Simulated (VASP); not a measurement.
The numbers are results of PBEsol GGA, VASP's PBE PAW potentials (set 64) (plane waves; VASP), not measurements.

A VASP calculation is set up with these files.

### KPOINTS
```
Automatic mesh
0
Gamma
8 8 8
0 0 0
```

### INCAR
```
SYSTEM=Cu3Au
PREC=Accurate; ENCUT=520; LREAL=F
LASPH=T
EDIFF=1E-7; NELM=100; ALGO=Normal
LMAXMIX=6
ISMEAR=1; SIGMA=0.1
GGA=PS
ISIF=2
LWAVE=F; LCHARG=F
```

File POSCAR:
```
Cu3Au
1.0
  3.7907161238   0.0000000000   0.0000000000
  0.0000000000   3.7907161238   0.0000000000
  0.0000000000   0.0000000000   3.7907161238
Cu Au
3 1
direct
  0.0000000000   0.5000000000   0.5000000000
  0.5000000000   0.0000000000   0.5000000000
  0.5000000000   0.5000000000   0.0000000000
  0.0000000000   0.0000000000   0.0000000000
```

POTCAR, in this order: Cu Au (PBE.64 set). Program: vasp_std.

Output of the run:

**OSZICAR**
```
       N       E                     dE             d eps       ncg     rms          rms(c)
DAV:   1     0.356257466161E+03    0.35626E+03   -0.20581E+04  1868   0.271E+03
DAV:   2     0.152642373203E+02   -0.34099E+03   -0.33256E+03  1822   0.444E+02
DAV:   3    -0.189032253866E+02   -0.34167E+02   -0.32845E+02  2366   0.177E+02
DAV:   4    -0.201251617338E+02   -0.12219E+01   -0.12011E+01  2596   0.369E+01
DAV:   5    -0.201383946753E+02   -0.13233E-01   -0.13224E-01  2654   0.350E+00    0.163E+01
DAV:   6    -0.185515606171E+02    0.15868E+01   -0.35192E+01  2118   0.134E+02    0.849E+00
DAV:   7    -0.169621927684E+02    0.15894E+01   -0.89155E+00  2282   0.988E+01    0.457E+00
DAV:   8    -0.169802475098E+02   -0.18055E-01   -0.61141E-01  2320   0.790E+00    0.318E+00
DAV:   9    -0.169852540482E+02   -0.50065E-02   -0.35654E-01  2796   0.143E+01    0.199E+00
DAV:  10    -0.169500766222E+02    0.35177E-01   -0.17420E-01  2948   0.116E+01    0.185E-01
DAV:  11    -0.169510448570E+02   -0.96823E-03   -0.16356E-02  2606   0.152E+00    0.230E-01
DAV:  12    -0.169508743244E+02    0.17053E-03   -0.34851E-04  2814   0.268E-01    0.922E-02
DAV:  13    -0.169508218656E+02    0.52459E-04   -0.23749E-04  2594   0.154E-01    0.209E-02
DAV:  14    -0.169508220813E+02   -0.21570E-06   -0.15524E-05  2060   0.428E-02    0.125E-02
DAV:  15    -0.169508220398E+02    0.41435E-07   -0.68694E-07  2370   0.154E-02
   1 F= -.16950822E+02 E0= -.16950566E+02  d E =-.767911E-03
```

### OUTCAR
```
------------------------ aborting loop because EDIFF is reached ----------------------------------------
  FORCE on cell =-STRESS in cart. coord.  units (eV):
  Direction    XX          YY          ZZ          XY          YZ          ZX
  --------------------------------------------------------------------------------------
  Total       -2.8282240     -2.8282240     -2.8282240      0.0000000      0.0000000     -0.0000000
  in kB      -83.1879842    -83.1879842    -83.1879842      0.0000000      0.0000000     -0.0000000
  external PRESSURE =     -83.1879842 kB  Pullay stress =       0.0000000 kB
  volume of cell :       54.47
      direct lattice vectors                 reciprocal lattice vectors
     3.790716124  0.000000000  0.000000000     0.263802397  0.000000000  0.000000000
     0.000000000  3.790716124  0.000000000     0.000000000  0.263802397  0.000000000
     0.000000000  0.000000000  3.790716124     0.000000000  0.000000000  0.263802397
  FREE ENERGIE OF THE ION-ELECTRON SYSTEM (eV)
  ---------------------------------------------------
  free  energy   TOTEN  =       -16.9508220398 eV

  energy  without entropy=      -16.9500541285  energy(sigma->0) =      -16.95056607
```
(Selected blocks of OUTCAR.)

The compound is Cu3Au in the L1_2 structure. This cell is one point of a volume scan, at 1.06 of the reference volume.
